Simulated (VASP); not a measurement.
# InS monolayer and its bilayer, part 2 of 5

Aim: relax InS monolayer, place its levels against the vacuum, then find how two sheets stack and bind.

VASP 6.6.1, plane waves and PAW; the level of theory is named at each step.

So far. Step 2 (Relaxing the monolayer): The run ended after 9 ionic steps, 0.009 eV below its first step, once forces and stress met EDIFFG = -0.015. Step 3 (A second relaxation): The start already met the threshold, so nothing moved.

## 4. Potential and states of the slab

Level of this step: PBE with D3(BJ); plane waves and PAW (In, S) (VASP).

A static run writes the electrostatic potential without exchange and correlation (LVHAR), which is flat in the vacuum and gives the level to count from. The dipole correction cancels the field that unlike faces would set up across the vacuum.

The input, INCAR:

```
SYSTEM = InS
PREC = Normal
ENCUT = 350
EDIFF = 1E-06
NELM = 120
ISMEAR = 0
SIGMA = 0.03
LREAL = .FALSE.
ALGO = Fast
GGA = PE
IVDW = 12
NBANDS = 15
LORBIT = 11
LWAVE = .FALSE.
LCHARG = .TRUE.
IDIPOL = 3
LDIPOL = .TRUE.
DIPOL = 0.5 0.5 0.5
LVHAR = .TRUE.
LVACPOTAV = .TRUE.
NEDOS = 1500
LELF = .TRUE.
```

The input, POSCAR:

```
InS
1.0
    3.8931376929      0.0000000000      0.0000000000
   -1.9465688465      3.3715561425      0.0000000000
    0.0000000000      0.0000000000     22.0000000000
In S
2 2
Direct
    0.3333333333      0.6666666667      0.4365808122
    0.3333333333      0.6666666667      0.5634191878
    0.6666666667      0.3333333333      0.3818024353
    0.6666666667      0.3333333333      0.6181975647
```

The input, KPOINTS:

```
Automatic mesh
0
Gamma
9 9 1
0 0 0
```

The input, KPOINTS_OPT:

```
Line mode
14
Line-mode
Reciprocal
  0.00000000   0.00000000   0.00000000 GAMMA
  0.50000000   0.00000000   0.00000000 M

  0.50000000   0.00000000   0.00000000 M
  0.33333333   0.33333333   0.00000000 K

  0.33333333   0.33333333   0.00000000 K
  0.00000000   0.00000000   0.00000000 GAMMA
```

PAW data sets: In and S (PBE family, release 64).

Launch:

```bash
$ mpirun -np 4 vasp_std
```

The log of the run:

```text
[banner, memory and clock lines left out]
running    4 mpi-ranks, on    1 nodes
 distrk:  each k-point on    4 cores,    1 groups
 distr:  one band on    1 cores,    4 groups

 POSCAR found type information on POSCAR InS
 POSCAR found :  2 types and       4 ions
 LDA part: xc-table for (Slater+PW92), standard interpolation
|                                                                             |
|           W    W    AA    RRRRR   N    N  II  N    N   GGGG   !!!           |
|           W    W   A  A   R    R  NN   N  II  NN   N  G    G  !!!           |
|           W    W  A    A  R    R  N N  N  II  N N  N  G       !!!           |
|           W WW W  AAAAAA  RRRRR   N  N N  II  N  N N  G  GGG   !            |
|           WW  WW  A    A  R   R   N   NN  II  N   NN  G    G                |
|           W    W  A    A  R    R  N    N  II  N    N   GGGG   !!!           |
|                                                                             |
|     The number of bands has been changed from the values supplied in        |
|     The orbitals not found in the WAVECAR file will be initialized with     |
|     random numbers, which is usually adequate. For correlated               |
|     calculations, however, you should redo the groundstate calculation.     |
|     I found NBANDS = 15. Now, NBANDS = 16.                                  |
|                                                                             |

 POSCAR, INCAR and KPOINTS ok, starting setup
 FFT: planning ... GRIDC
 FFT: planning ... GRID_SOFT
 FFT: planning ... GRID
 WAVECAR not read
 entering main loop
       N       E                     dE             d eps       ncg     rms          rms(c)
DAV:   1     0.104498996373E+03    0.10450E+03   -0.46381E+03   384   0.585E+02
DAV:   2    -0.120706888328E+01   -0.10571E+03   -0.99753E+02   552   0.126E+02
DAV:   3    -0.158741826666E+02   -0.14667E+02   -0.14502E+02   520   0.553E+01
DAV:   4    -0.162849798329E+02   -0.41080E+00   -0.40978E+00   528   0.115E+01
DAV:   5    -0.162959035251E+02   -0.10924E-01   -0.10923E-01   544   0.186E+00    0.885E+00
RMM:   6    -0.154872923291E+02    0.80861E+00   -0.11697E+00   425   0.427E+00    0.578E+00
RMM:   7    -0.154434721668E+02    0.43820E-01   -0.53545E-01   440   0.299E+00    0.206E+00
RMM:   8    -0.154224046658E+02    0.21068E-01   -0.81134E-02   428   0.142E+00    0.208E-01
RMM:   9    -0.154208783468E+02    0.15263E-02   -0.81748E-03   481   0.563E-01    0.183E-01
RMM:  10    -0.154210851124E+02   -0.20677E-03   -0.16279E-03   517   0.241E-01    0.121E-01
RMM:  11    -0.154212426801E+02   -0.15757E-03   -0.31907E-04   471   0.120E-01    0.561E-02
RMM:  12    -0.154212657403E+02   -0.23060E-04   -0.12931E-04   502   0.737E-02    0.281E-02
RMM:  13    -0.154213159380E+02   -0.50198E-04   -0.63628E-05   524   0.436E-02    0.123E-02
RMM:  14    -0.154213471663E+02   -0.31228E-04   -0.95329E-06   466   0.192E-02    0.720E-03
RMM:  15    -0.154213877371E+02   -0.40571E-04   -0.54393E-06   440   0.120E-02    0.603E-03
RMM:  16    -0.154214132846E+02   -0.25548E-04   -0.31757E-06   428   0.708E-03    0.661E-03
RMM:  17    -0.154214188201E+02   -0.55355E-05   -0.87273E-07   375   0.465E-03    0.132E-03
RMM:  18    -0.154214218703E+02   -0.30502E-05   -0.21352E-07   309   0.243E-03    0.746E-04
RMM:  19    -0.154214287659E+02   -0.68956E-05   -0.26823E-07   307   0.197E-03    0.553E-04
RMM:  20    -0.154214303025E+02   -0.15366E-05   -0.53799E-08   221   0.125E-03    0.619E-04
RMM:  21    -0.154214326644E+02   -0.23619E-05   -0.17000E-07   282   0.155E-03    0.248E-04
RMM:  22    -0.154214326981E+02   -0.33697E-07   -0.10849E-08   178   0.106E-03
|                                                                             |
|           W    W    AA    RRRRR   N    N  II  N    N   GGGG   !!!           |
|           W    W   A  A   R    R  NN   N  II  NN   N  G    G  !!!           |
|           W    W  A    A  R    R  N N  N  II  N N  N  G       !!!           |
|           W WW W  AAAAAA  RRRRR   N  N N  II  N  N N  G  GGG   !            |
|           WW  WW  A    A  R   R   N   NN  II  N   NN  G    G                |
|           W    W  A    A  R    R  N    N  II  N    N   GGGG   !!!           |
|                                                                             |
|     Did not find any points to average over, which means that no vacuum     |
|     field-free region was found. Please increase the size of  your cell     |
|     in the dimension of the dipole correction to obtain accurate            |
|     workfunction values.                                                    |
|                                                                             |

   1 F= -.16252610E+02 E0= -.16252610E+02  d E =-.456873E-11
 Start KPOINTS_OPT (optional k-point list driver)
k-point batch [1-12\42]
       N       E                     dE             ncg
DAV:   1    -0.307706895857E+03   -0.22514E+04      384
DAV:   2    -0.142159745801E+04   -0.11139E+04      600
DAV:   3    -0.158658285067E+04   -0.16499E+03      472
DAV:   4    -0.159078961195E+04   -0.42068E+01      512
DAV:   5    -0.159093133238E+04   -0.14172E+00      544
DAV:   6    -0.159093555455E+04   -0.42222E-02      560
DAV:   7    -0.159093563157E+04   -0.77019E-04      576
DAV:   8    -0.159093563555E+04   -0.39792E-05      448
DAV:   9    -0.159093563576E+04   -0.20708E-06      408
[...]
k-point batch [37-42\42]
       N       E                     dE             ncg
DAV:   1     0.203796818958E+04   -0.51150E+03      192
DAV:   2     0.150881185627E+04   -0.52916E+03      304
DAV:   3     0.142947550798E+04   -0.79336E+02      256
DAV:   4     0.142791040170E+04   -0.15651E+01      240
DAV:   5     0.142785408421E+04   -0.56317E-01      304
DAV:   6     0.142785263466E+04   -0.14496E-02      248
DAV:   7     0.142785254146E+04   -0.93190E-04      320
DAV:   8     0.142785253949E+04   -0.19746E-05      208
DAV:   9     0.142785253938E+04   -0.10834E-06      232
```

The job ended after 16 s (4 MPI ranks of Intel Xeon 6975P-C (Granite Rapids), shared host; peak memory 0.61 GiB).

Parts of OUTCAR (step 4):

```text
The static configuration has the point symmetry D_3h.

 Found     12 irreducible k-points:

   k-points           NKPTS =     12   k-points in BZ     NKDIM =     12   number of bands    NBANDS=     16

   NELECT =      18.0000    total number of electrons

 E-fermi :  -2.9903

 k-point     1 :       0.0000    0.0000    0.0000
  band No.  band energies     occupation
    ...
      5      -3.8304      2.00000
      6      -3.8304      2.00000
      7      -3.7704      2.00000
      8      -3.7704      2.00000
      9      -3.2058      2.00000
     10      -1.2700      0.00000
     11       0.1644      0.00000
     12       2.4873      0.00000
     13       2.4873      0.00000
     14       2.9154      0.00000
    ...

 k-point     2 :       0.1111   -0.0000    0.0000
  band No.  band energies     occupation
    ...
      5      -4.4100      2.00000
      6      -4.3071      2.00000
      7      -3.9644      2.00000
      8      -3.8899      2.00000
      9      -3.1439      2.00000
     10      -0.7795      0.00000
     11       0.6936      0.00000
     12       1.8095      0.00000
     13       2.5826      0.00000
     14       2.9536      0.00000
    ...

 Edisp (eV)   -0.83118

  Total      -0.02209    -0.02209     0.05163     0.00000    -0.00000    -0.00000
  in kB      -0.12258    -0.12258     0.28646     0.00000    -0.00000    -0.00000
  external pressure =        0.01 kB  Pullay stress =        0.00 kB

 POSITION                                       TOTAL-FORCE (eV/Angst)
 -----------------------------------------------------------------------------------
     -0.00000      2.24770      9.60478        -0.000000      0.000000      0.001831
     -0.00000      2.24770     12.39522        -0.000000      0.000000     -0.001831
      1.94657      1.12385      8.39965         0.000000      0.000000     -0.013714
      1.94657      1.12385     13.60035         0.000000     -0.000000      0.013714
 -----------------------------------------------------------------------------------
    total drift:                                0.000005     -0.000003      0.000000

  FREE ENERGIE OF THE ION-ELECTRON SYSTEM (eV)
  ---------------------------------------------------
  free  energy   TOTEN  =       -16.2526098749 eV

  energy  without entropy=      -16.2526098749  energy(sigma->0) =      -16.25260987

 vacuum level on the upper side and lower side of the slab         3.316         3.316

[... 10 parts as in an earlier step ...]

[... 4 further parts left out ...]
```

This step gave:

```yaml
electronic_cycles: 22
fermi_energy: -2.990 eV
least_gap_on_mesh_and_path: 1.852 eV
least_direct_gap_on_mesh_and_path: 1.936 eV
vacuum_levels: 3.316, 3.316 eV
ionisation_potentials_of_the_upper_and_lower_face: 6.438, 6.438 eV
electron_affinities_of_the_upper_and_lower_face: 4.586, 4.586 eV
```

The electronic bands at the labelled points (eV, zero at the valence-band top; v1 is the highest filled band, c1 the lowest empty one):

| point | v4 | v3 | v2 | v1 | c1 | c2 | c3 | c4 |
| --- | --- | --- | --- | --- | --- | --- | --- | --- |
| Γ | -0.71 | -0.65 | -0.65 | -0.08 | 1.85 | 3.29 | 5.61 | 5.61 |
| 0.46 of the way | -1.78 | -1.18 | -1.07 | -0.03 | 2.96 | 3.45 | 5.10 | 5.31 |
| M | -1.68 | -1.57 | -1.53 | -0.82 | 2.42 | 2.76 | 4.50 | 4.94 |
| 0.46 of the way | -2.23 | -1.94 | -1.42 | -0.80 | 2.73 | 3.19 | 4.75 | 5.01 |
| K | -2.90 | -1.76 | -1.34 | -0.89 | 2.71 | 3.53 | 4.22 | 5.32 |
| 0.54 of the way | -1.74 | -1.58 | -1.41 | -0.05 | 3.21 | 3.69 | 4.86 | 5.50 |
| Γ | -0.71 | -0.65 | -0.65 | -0.08 | 1.85 | 3.29 | 5.61 | 5.61 |

Of the projections kept (In, S), the largest for each band there; the rest of the weight can lie on other orbitals:

| point | v4 | v3 | v2 | v1 | c1 | c2 | c3 | c4 |
| --- | --- | --- | --- | --- | --- | --- | --- | --- |
| Γ | S 0.76 | S 0.78 | S 0.78 | S 0.66 | In 0.51 | In 0.80 | In 0.96 | In 0.96 |
| M | S 0.63 | S 0.72 | S 0.67 | In 0.65 | In 0.63 | In 0.70 | In 0.84 | In 0.84 |
| K | S 0.57 | S 0.68 | S 0.77 | In 0.77 | In 0.69 | In 0.67 | In 0.63 | In 0.73 |
| Γ | S 0.76 | S 0.78 | S 0.78 | S 0.66 | In 0.51 | In 0.80 | In 0.96 | In 0.96 |

Zero at the Fermi level. Planar average of the electrostatic potential against height:

| height (Å) | planar average of the electrostatic potential (eV) |
| --- | --- |
| 0 | 6.31 |
| 1 | 6.31 |
| 2 | 6.31 |
| 3 | 6.31 |
| 4 | 6.31 |
| 5 | 6.31 |
| 6 | 6.28 |
| 7 | 5.83 |
| 8 | -3.48 |
| 9 | -7.16 |
| 10 | -4.67 |
| 11 | 3.03 |
| 12 | -4.67 |
| 13 | -7.16 |
| 14 | -3.48 |
| 15 | 5.83 |
| 16 | 6.28 |
| 17 | 6.31 |
| 18 | 6.31 |
| 19 | 6.31 |
| 20 | 6.31 |
| 21 | 6.31 |

Density of states in the PAW spheres, an atom over height of the layer and energy from the Fermi level.

Ten even steps from '_' (0.00 states/eV) to '@' (1.32 states/eV), each cell a mean:
```
________
........
::::::::
--====--
--::::--
@@====@@
%%====%%
--::::--
========
........
________
__....__
........
..----..
..++++..
::####::
________
________
________
________
________
________
```
Columns: height of the layer (Å) from 8.4 to 13.6 (not evenly spaced); rows upwards: energy from the Fermi level (eV) from -7.9 to 0.5.

ELF in the ca plane at fractional y = 0.333, with atoms of S within 0.2 Å of it. It is the smooth field of the valence electrons, not physical close to the nuclei.

Ten even steps from '0' (0.00) to '9' (0.92), each cell a mean:
```
00000000000000013678888743222224688888642130
00000000000002346899888852100025788899864100
00000000000001247999657862000025885599986400
00000000000000367999647862000025885589974210
00000000000000136899888852100025788899974360
00000000000000024688888742211224688888642000
00000000000000001235666544455444566654210000
00000000000000000001123456777776432110000000
00000000000000000000123467777776432100000000
00000000000001001234555545555554556543210000
```
Columns run along c (16.0 Å, from fractional 0.05 to 0.77 of the cell), rows up along a (3.9 Å). Atoms in or near the plane, at fractional coordinates: S at (0.38, 0.67), S at (0.62, 0.67).

Valence density in the ca plane at fractional y = 0.333, with atoms of S within 0.2 Å of it. It is the smooth field of the valence electrons, not physical close to the nuclei.

Ten even steps from '0' (0.0 e/Å³) to '9' (1.1 e/Å³), each cell a mean:
```
00000000000000000013443110000001234421000000
00000000000000000148996210000001489973000000
00000000000000000279478410000002595695100000
00000000000000000289368410000002693595100000
00000000000000000159996310000001489973100000
00000000000000000024553210000001245531000000
00000000000000000001121110000001112110000000
00000000000000000000001111000011110000000000
00000000000000000000001111000011110000000000
00000000000000000001111110000001111100000000
```
Columns run along c (16.0 Å, from fractional 0.05 to 0.77 of the cell), rows up along a (3.9 Å). Atoms in or near the plane, at fractional coordinates: S at (0.38, 0.67), S at (0.62, 0.67).

The map of layer states is cut here 0.5 eV above the Fermi level, so it leaves out the states above that.

The vacuum level lies 6.44 eV above the highest filled level at the upper face; both faces agree, as the slab has next to no dipole.

The program found no field-free point at its default tolerance, but its printed level agrees with the flat part of the planar average.

## 5. The slab in a field, field -0.1

A field across the slab, with the atoms held, gives the electronic response: the dipole changes linearly with the field, and the energy has a linear term from the slab's own dipole and a quadratic one from its polarisability.

The input, INCAR:

```
SYSTEM = InS
PREC = Normal
ENCUT = 350
EDIFF = 1E-06
NELM = 120
ISMEAR = 0
SIGMA = 0.03
LREAL = .FALSE.
ALGO = Fast
GGA = PE
IVDW = 12
NBANDS = 15
LORBIT = 11
LWAVE = .FALSE.
LCHARG = .FALSE.
KPAR = 4
IDIPOL = 3
LDIPOL = .TRUE.
DIPOL = 0.5 0.5 0.5
EFIELD = -0.1
```

POSCAR is that of step 4.

KPOINTS is that of step 4.

Launch:

```bash
$ mpirun -np 4 vasp_std
```

The log of the run:

```text
[... set-up lines as in an earlier step ...]
 entering main loop
       N       E                     dE             d eps       ncg     rms          rms(c)
DAV:   1     0.104364008628E+03    0.10436E+03   -0.45129E+03   360   0.609E+02
DAV:   2    -0.447417474587E+00   -0.10481E+03   -0.10015E+03   575   0.133E+02
DAV:   3    -0.158481510459E+02   -0.15401E+02   -0.15225E+02   479   0.587E+01
DAV:   4    -0.163016060043E+02   -0.45345E+00   -0.45282E+00   488   0.126E+01
DAV:   5    -0.163124524296E+02   -0.10846E-01   -0.10845E-01   516   0.192E+00    0.885E+00
RMM:   6    -0.154891870923E+02    0.82327E+00   -0.12317E+00   390   0.462E+00    0.576E+00
RMM:   7    -0.154477122194E+02    0.41475E-01   -0.60186E-01   408   0.329E+00    0.208E+00
RMM:   8    -0.154246978015E+02    0.23014E-01   -0.91097E-02   417   0.158E+00    0.212E-01
RMM:   9    -0.154233927506E+02    0.13051E-02   -0.80492E-03   471   0.614E-01    0.187E-01
RMM:  10    -0.154235158084E+02   -0.12306E-03   -0.18948E-03   478   0.269E-01    0.112E-01
RMM:  11    -0.154237141456E+02   -0.19834E-03   -0.44228E-04   445   0.148E-01    0.350E-02
RMM:  12    -0.154237318001E+02   -0.17655E-04   -0.24529E-04   466   0.925E-02    0.198E-02
RMM:  13    -0.154237910120E+02   -0.59212E-04   -0.79180E-05   505   0.529E-02    0.146E-02
RMM:  14    -0.154238126337E+02   -0.21622E-04   -0.12622E-05   452   0.185E-02    0.126E-02
RMM:  15    -0.154238286371E+02   -0.16003E-04   -0.11065E-05   438   0.161E-02    0.460E-03
RMM:  16    -0.154238599345E+02   -0.31297E-04   -0.23758E-06   364   0.801E-03    0.483E-03
RMM:  17    -0.154238708214E+02   -0.10887E-04   -0.63011E-07   327   0.419E-03    0.225E-03
RMM:  18    -0.154238805530E+02   -0.97316E-05   -0.14120E-06   367   0.376E-03    0.334E-03
RMM:  19    -0.154238862571E+02   -0.57041E-05   -0.16749E-07   236   0.189E-03    0.565E-04
RMM:  20    -0.154238910393E+02   -0.47822E-05   -0.22509E-07   247   0.175E-03    0.107E-03
RMM:  21    -0.154238928106E+02   -0.17713E-05   -0.95723E-08   198   0.134E-03    0.859E-04
RMM:  22    -0.154238934095E+02   -0.59886E-06   -0.81215E-08   196   0.140E-03
   1 F= -.16255071E+02 E0= -.16255071E+02  d E =-.828229E-13
```

Elapsed: 9.6 s, on 4 MPI ranks; peak memory 0.78 GiB.

From OUTCAR (step 5):

```text
   NELECT =      18.0000    total number of electrons

 dipolmoment           0.000000      0.000000     -0.049242 electrons x Angstroem

 E-fermi :  -2.9777

 k-point     1 :       0.0000    0.0000    0.0000
  band No.  band energies     occupation
    ...
      5      -3.8376      2.00000
      6      -3.8376      2.00000
      7      -3.7641      2.00000
      8      -3.7641      2.00000
      9      -3.2064      2.00000
     10      -1.2706      0.00000
     11       0.1641      0.00000
     12       2.4867      0.00000
     13       2.4867      0.00000
     14       2.6661      0.00000
    ...

 Edisp (eV)   -0.83118

  Total      -0.02025    -0.02025     0.04981     0.00000    -0.00000    -0.00000
  in kB      -0.11234    -0.11234     0.27634     0.00000    -0.00000    -0.00000
  external pressure =        0.02 kB  Pullay stress =        0.00 kB

 POSITION                                       TOTAL-FORCE (eV/Angst)
 -----------------------------------------------------------------------------------
     -0.00000      2.24770      9.60478         0.000000     -0.000000      0.024019
     -0.00000      2.24770     12.39522         0.000000      0.000000      0.020575
      1.94657      1.12385      8.39965         0.000000      0.000000     -0.036459
      1.94657      1.12385     13.60035        -0.000000      0.000000     -0.008134
 -----------------------------------------------------------------------------------
    total drift:                                0.000005     -0.000003      0.000060

  FREE ENERGIE OF THE ION-ELECTRON SYSTEM (eV)
  ---------------------------------------------------
  free  energy   TOTEN  =       -16.2550705862 eV

  energy  without entropy=      -16.2550705862  energy(sigma->0) =      -16.25507059

 vacuum level on the upper side and lower side of the slab         3.981         2.522

[... 8 parts as in an earlier step ...]

[... 9 further parts left out ...]
```

This step gave:

```yaml
free_energy_toten: -16.26 eV
fermi_energy: -2.978 eV
dipole_moment: 0, 0, -0.04924 e·Å
gap_on_the_k_mesh: 1.852 eV
```

VASP counts the dipole in electrons times Å, so a positive number points the physical dipole along −c. A positive EFIELD is likewise a physical field along −c.

Energy at zero smearing: -16.25507 eV.

(Part 2 of 5 ends here.)

[Lines on the potential files, build, host, timing and source positions are cut from VASP's logs without a mark.]

[Logs are printed without paths, hosts, clocks, repeated set-up lines and the standing remarks that a program may print on its own settings, such as how far it seeks lower states.]

[Hosts, paths, dates, database ids (printed as entryN), source tags and the programs' standing remarks are cut or masked in the printed files.]

[Runs that stopped without an error message from VASP are left out.]

[In band tables of VASP the shares of atoms and orbitals are scaled to a sum of 1 inside the atoms' spheres.]
